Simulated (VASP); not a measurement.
These are LDA (Ceperley-Alder, Perdew-Zunger), VASP's LDA PAW potentials (set 64) (plane waves; VASP) values and carry that method's errors.

The input files of a VASP run:

**POSCAR**
```
Mg2Ge
1
    0.0000000000     3.0609201879     3.0609201879
    3.0609201879    -0.0000000000     3.0609201879
    3.0609201879     3.0609201879     0.0000000000
Mg Ge
2 1
Direct
  0.2500000000   0.2500000000   0.2500000000
  0.7500000000   0.7500000000   0.7500000000
  1.0000000000   1.0000000000   0.0000000000
```

File KPOINTS:
```
K-points
0
gamma
  6 6 6
0 0 0
```

### INCAR
```
SYSTEM = Mg2Ge
PREC = Accurate; ENCUT = 500; LREAL = .False.
LASPH = .True.
EDIFF = 1E-6; NELM = 100; ALGO = Normal
LMAXMIX = 4
ISMEAR = 0; SIGMA = 0.05
IBRION = 2; NSW = 40; ISIF = 3
EDIFFG = -0.02; PSTRESS = 100
LWAVE = .False.; LCHARG = .False.
```

POTCAR, in this order: Mg Ge_d (LDA.64 set). Program: vasp_std.

Energy and stress use the plane-wave basis of the starting cell.

Q: Estimate the energy per atom (σ→0), volume per atom, band gap (on the k-mesh).

A: 
```
Quantity                                                    Result
------------------------  ----------------------------------------
energy per atom (σ→0)                           -310.5 kJ/mol-atom
band gap (on the k-mesh)  none (metal, semimetal or under 0.01 eV)
volume per atom                                      18.00 Å³/atom
```

### OSZICAR
```
...
DAV:   2    -0.969333938969E+01    0.12758E+00   -0.21342E-01   491   0.832E+00    0.113E+00
DAV:   3    -0.965982164863E+01    0.33518E-01   -0.39456E-02   511   0.326E+00    0.352E-01
DAV:   4    -0.965588577305E+01    0.39359E-02   -0.27680E-03   486   0.819E-01    0.133E-01
DAV:   5    -0.965574077484E+01    0.14500E-03   -0.12000E-04   461   0.149E-01    0.435E-02
DAV:   6    -0.965573857053E+01    0.22043E-05   -0.94020E-06   416   0.557E-02    0.591E-03
DAV:   7    -0.965573752512E+01    0.10454E-05   -0.74481E-07   283   0.993E-03    0.271E-03
DAV:   8    -0.965573743084E+01    0.94285E-07   -0.26617E-07   228   0.107E-02
   3 F= -.62856082E+01 E0= -.62852938E+01  d E =-.574391E-01
```

The compound is Mg2Ge in the antifluorite structure. This run relaxes it under an external pressure of 10 GPa. Symmetry was kept, so distortions that lower it aren't found. The k-mesh is coarse (spacing up to 0.30 per Å, 2π included), so the numbers may not be converged in it.
